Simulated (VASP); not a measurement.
Input:

```
CELL_PARAMETERS angstrom
      1.81048    -3.25322     0.00000
      1.81048     3.25322     0.00000
      0.00000     0.00000     5.69948
ATOMIC_POSITIONS crystal
  Mn 0.00000 0.00000 0.50000
  Mn 0.00000 0.00000 0.00000
  As 0.33333 0.66667 0.25000
  As 0.69258 0.35925 0.75000
```
Starting moments (μB, in the order of the record's atoms Mn Mn As As): 3.6 3.6 0.0 0.0.

Calculation: PBE GGA, VASP's PBE PAW potentials (set 64) (plane waves; VASP 6.6.1). Run with LASPH = .FALSE., 400 eV cut-off, 9×9×5 Γ-centred mesh, first-order Methfessel-Paxton smearing of 0.10 eV, potentials Mn_pv As.

The moments were started parallel, and other spin orders were not tried in this run.

Q: Give the force on each atom (eV/Å).

A: 
| atom | Fx | Fy | Fz |
|---|---|---|---|
| Mn1 | 0.298 | 0.031 | -0.039 |
| Mn2 | 0.298 | 0.031 | 0.039 |
| As3 | 0.066 | 0.168 | 0.000 |
| As4 | -0.662 | -0.229 | 0.000 |

Q: Give the stress tensor in GPa (positive for a compressed cell).

A: 
```
-0.68   1.15   0.00
 1.15  -3.94   0.00
 0.00   0.00  -5.39
```
The pressure is its mean diagonal, -3.34 GPa.

The compound is MnAs in the NiAs type structure. The cell was not relaxed at this level, atoms are displaced from their ideal sites. The run is one of a series of settings (LASPH = .FALSE. against the base run), some of them coarse on purpose.
